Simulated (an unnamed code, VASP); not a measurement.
# TiTe2: VASP beside the unnamed code

One calculation is typed for both programs; each brings its own data sets. How far apart do they land? The cell is taken from a series of runs on this material, whose earlier steps may have relaxed, scaled, displaced or heated it; both programs get it as it stands.

Main program and level: unnamed code; plane waves, with VASP 6.6.1 beside it; PBE.

**1. Starting point**

The cell holds 3 atoms: 1 Ti and 2 Te. Its edges and angles: a = 3.748 Å, b = 3.748 Å, c = 31.000 Å, α = 90.0°, β = 90.0°, γ = 120.0°. Vacuum lies along c.

**2. The unnamed code: zone-centre phonons, PBE**

The unnamed code runs on its PAW soft_1 files.

Second derivatives magnify differences that forces hide, and they need a tight electronic threshold.

Contents of input.yaml:

```yaml
crystal:
  lattice:
    - [3.7478685862, 0.0, 0.0]
    - [-1.8739342931, 3.2457494057, 0.0]
    - [0.0, 0.0, 31.0]
  atoms:
    - { symbol: Ti, position: [0.3333333333, 0.6666666667, 0.3225806452] }
    - { symbol: Te, position: [0.6666666667, 0.3333333333, 0.3801980962] }
    - { symbol: Te, position: [0.6666666667, 0.3333333333, 0.2649631941] }
  periodic: [true, true, false]
kpoints:
  mp_grid: { grid: [12, 12, 1] }
hamiltonian:
  xc: pbe
  pseudopotentials: { kind: paw, paw: { folder: soft_1 } }
scf:
  occupations: { method: gaussian, width: 0.01 }
output:
  eigenvalues: true
phonons:
  method: dfpt
```

Launch:

```console
$ dft run input.yaml --threads 4 --pin off --max-ram 16384MiB --backend cpu --events-out ev --progress --plain --runs-dir out
```

Numbers of over 12 decimals in the logs are rounded to 6 here.

What it wrote:

```text
Warning: crystal.symmetry: narrowed to the stabiliser of the run's FFT grids — unitary ops 12 → 6. A phonons.method: dfpt run fills in the rows of the dynamical matrix that it does not solve by its symmetry operations, which is exact only for operations that map its FFT grids onto themselves: filled in by any other, the frequencies could depend on the order in which like atoms are typed, or, by more than the grids' own error, on where the crystal sits among the grids' points. Excluded: 6 operations. The run can therefore solve more perturbations, solve them on more k-points, or both, and cost more. [rest of the remark cut]
Engine: dft, aarch64-unknown-linux-gnu
Pseudopotentials: kind: paw
Pseudopotential: Ti, paw, valence charge 12, recommended cutoff 420 eV (normal), soft_1/Ti.paw
Pseudopotential: Te, paw, valence charge 16, recommended cutoff 420 eV (normal), soft_1/Te.paw
Functional definition: PBE
  parameter kappa = 0.804
  parameter beta = 0.066725
  exchange = pbe_x(kappa = kappa, mu = beta*pi^2/3)
  correlation = pbe_c(beta = beta)
Crystal: 3 atoms, lattice volume = 377.104 Å³
Basis set: ecut = 420 eV, 7399 PW (Γ), exchange–correlation on 54×54×432 points (8 copies of the dense FFT grid, shifted against one another)
Bands: 27, of which v1, the nominal top of the filled ones, is band 22 counted from 1 (21 counted from 0)
Symmetry: 12 space group operations
k-points: 43 of 144 (irreducible under 2 space group operations, time reversal used)
Non-local potential: Ti, projectors of the file, l = 0: 3, l = 1: 2, l = 2: 3, l = 3: 1
Non-local potential: Te, projectors of the file, l = 0: 2, l = 1: 2, l = 2: 2, l = 3: 1
PAW form: soft (Blöchl's): semilocal exchange-correlation on the pseudo side does not see the compensation charge
PAW one-centre angular grid: Ti, 590 points (default); XC on 64 Gauss nodes
PAW one-centre angular grid: Te, 590 points (default); XC on 64 Gauss nodes
Initial density: superposition of atomic densities (neutral atoms: chi_scale 0, normalization atom)
Initial wavefunctions: pseudopotential atomic-orbital guess
Functional: x = pbe(κ = 0.804, μ = 0.219515), c = pbe(β = 0.066725)
iter 1 solved again at ethr=2.92e-3 eV; its pass at ethr=3.10e-3 eV (dr2=1.29e0 eV) is discarded
SCF iter   1: F=—  HF=-16461.799572 eV  |F-HF|=—  |Δ(HF+E_count)|=         —  Δρ=1.46e-2  dr2=1.28e0  ethr=2.92e-3  ⟨swp⟩=1.4  Hψ=10186  notcnv=0
preconditioner: auto → Resta (q_TF=auto, 1.907 Å⁻¹)  ε∞=2.6  [insulator: Δε(μ)=0.155 eV  Ē_g=6.142 eV  σ=0.010 eV  W_gap=1.00  n_scr=18 (ndim 8)  ℏωp=7.6 eV  f_vac=0.744  D(μ)=0.00/eV (n_scr^D=0)  ε∞_Penn≈2.6  vacuum switching on, ρ_ref=2.7e-3 e/Å³]
SCF iter   2: F=—  HF=-16461.567212 eV  |F-HF|=—  |Δ(HF+E_count)|=   2.32e-1  Δρ=8.29e-3  dr2=2.74e-1  ethr=2.92e-3  ⟨swp⟩=3.1  Hψ=2106  notcnv=0
SCF iter   3: F=—  HF=-16461.641728 eV  |F-HF|=—  |Δ(HF+E_count)|=   7.45e-2  Δρ=1.17e-2  dr2=1.13e0  ethr=6.24e-4  ⟨swp⟩=3.9  Hψ=2533  notcnv=0  defer=16  recentre
SCF iter   4: F=—  HF=-16461.551205 eV  |F-HF|=—  |Δ(HF+E_count)|=   9.05e-2  Δρ=3.39e-3  dr2=8.84e-2  ethr=6.24e-4  ⟨swp⟩=3.8  Hψ=2103  notcnv=0  defer=43
SCF iter   5: F=—  HF=-16461.545661 eV  |F-HF|=—  |Δ(HF+E_count)|=   5.54e-3  Δρ=4.42e-4  dr2=1.16e-3  ethr=2.01e-4  ⟨swp⟩=2.8  Hψ=1729  notcnv=0  defer=43
SCF iter   6: F=—  HF=-16461.545799 eV  |F-HF|=—  |Δ(HF+E_count)|=   1.38e-4  Δρ=1.89e-4  dr2=4.46e-4  ethr=2.64e-6  ⟨swp⟩=4.1  Hψ=2922  notcnv=0  defer=43
SCF iter   7: F=—  HF=-16461.545777 eV  |F-HF|=—  |Δ(HF+E_count)|=   2.22e-5  Δρ=5.96e-5  dr2=3.05e-5  ethr=1.01e-6  ⟨swp⟩=2.3  Hψ=1419  notcnv=0  defer=43
SCF iter   8: F=—  HF=-16461.545769 eV  |F-HF|=—  |Δ(HF+E_count)|=   7.61e-6  Δρ=1.99e-5  dr2=6.05e-6  ethr=6.93e-8  ⟨swp⟩=3.4  Hψ=2297  notcnv=0  defer=43
SCF iter   9: F=—  HF=-16461.545771 eV  |F-HF|=—  |Δ(HF+E_count)|=   2.46e-6  Δρ=2.74e-6  dr2=6.24e-8  ethr=1.38e-8  ⟨swp⟩=2.9  Hψ=1526  notcnv=0  defer=43
SCF iter  10: F=—  HF=-16461.545828 eV  |F-HF|=—  |Δ(HF+E_count)|=   5.67e-5  Δρ=5.97e-7  dr2=4.77e-9  ethr=1.42e-10  ⟨swp⟩=3.8  Hψ=2707  notcnv=0  defer=43
SCF iter  11: F=—  HF=-16461.545828 eV  |F-HF|=—  |Δ(HF+E_count)|=  3.49e-10  Δρ=4.67e-7  dr2=1.23e-9  ethr=1.09e-11  ⟨swp⟩=3.6  Hψ=2476  notcnv=0  defer=43
SCF iter  12: F=—  HF=-16461.545828 eV  |F-HF|=—  |Δ(HF+E_count)|=  1.20e-10  Δρ=6.90e-8  dr2=2.07e-11  ethr=2.80e-12  ⟨swp⟩=2.9  Hψ=1639  notcnv=0  defer=43
SCF iter  13: F=-16461.545828 eV  HF=-16461.545828 eV  |F-HF|=9.82e-11  |Δ(HF+E_count)|=  1.09e-11  Δρ=3.28e-8  dr2=6.15e-12  ethr=1.00e-12  ⟨swp⟩=19.0  Hψ=8329  notcnv=0
SCF 1 converged in 13 iterations: F = -16461.545828 eV  dr2 = 6.15e-12
  greatest PAW one-centre occupation: 0.999 electrons in one spin orbital (limit 2), on the Ti atom at site 0 (counted from 0), in its partial waves of l = 0
DFPT response loops at Γ: preconditioner auto → none (the input reference at scf.mixing.eps_inf says where Resta's filter doesn't serve); β = 0.50; Broyden in place of MSR1
SCF converged after 13 iterations
Free energy (F): -16461.545828 eV
Harris-Foulkes:  -16461.545828 eV  (|F-HF|=9.82e-11)
Internal energy: -16461.545828 eV  (E = F + TS)
E sigma→0 (E₀):  -16461.545828 eV
Fermi energy:    -5.220747 eV
--- Per-component energies (eV) ---
  E_band       = -1331.117731
  E_kinetic    = 623.631895
  E_local      = -89154.618919  (includes V_loc(G=0)·N_el)
  E_nonlocal   = 193.558496
  E_hartree    = 44161.002083
  E_xc         = -360.120901
  E_vxc        = -348.017581  (∫ρ·V_xc dr)
  E_paw        = -10385.842194  (= ΣΔE_a)
  E_vpaw       = -967.675575  (= ΣTr[D̂ρ^β])
  E_aug_tail   = 0.000107  (compensation charges beyond the density's cutoff)
  E_ewald      = 38460.843604
  E_smearing   = -0.000000  (= −TS)
  E_closure    = 0.000000  (closes the sum)
  Σ components = -16461.545828   (vs F -16461.545828, Δ=0.00e0)
--- Band table (eV; the first three rows and the last of 43) ---
  k-point 0: bands = [... 18 lower, -6.0419, -6.0419, -5.3114, -5.3114, -4.4280, -2.5085, -2.5085, -2.3714, ... 1 higher]
  k-point 1: bands = [... 18 lower, -6.2928, -6.0115, -5.4231, -5.4116, -4.4597, -2.7871, -2.7085, -2.5154, ... 1 higher]
  k-point 2: bands = [... 18 lower, -6.5200, -5.9296, -5.7232, -5.6958, -4.5956, -3.1626, -3.0944, -2.8498, ... 1 higher]
  k-point 42: bands = [... 18 lower, -7.8563, -7.3655, -7.2186, -5.9122, -4.7083, -3.5321, -3.3857, -2.9581, ... 1 higher]
--- Phonons (Γ-DFPT): 6 representative perturbations + reference, on 43 of 144 k-points (Σ response iterations 25) ---
  ASR residual: 1.472e-4 → 0.000e0 eV/Å²; symmetrization residual: 5.803e-5 eV/Å²
  The last average, over the group as it would stand without the narrowing to the FFT grids, took up to 2.446e-6 eV/Å² of the zone centre's force constants
  ASR residual per site (eV/Å²): 1.47e-4 3.34e-5 3.52e-5
  Γ frequencies (cm⁻¹): 0.00 0.00 0.00 57.06 57.06 147.22 187.13 187.13 255.77
  non-analytic LO–TO correction: not included (Born effective charges unavailable; polar crystals: no LO–TO splitting at Γ)
```

Wall time 93 s (4 threads of Arm Neoverse V1, shared host); peak memory 1.8 GiB.

(Part 1 of 2 ends here.)

[Lines on the potential files, build, host, timing and source positions are cut from VASP's logs without a mark.]

[Logs are printed without paths, hosts, clocks, repeated set-up lines and the standing remarks that a program may print on its own settings, such as how far it seeks lower states.]

[Hosts, paths, dates, database ids (printed as entryN), source tags and the programs' standing remarks are cut or masked in the printed files.]

[VASP runs that did not converge can be left out without a line of their own.]
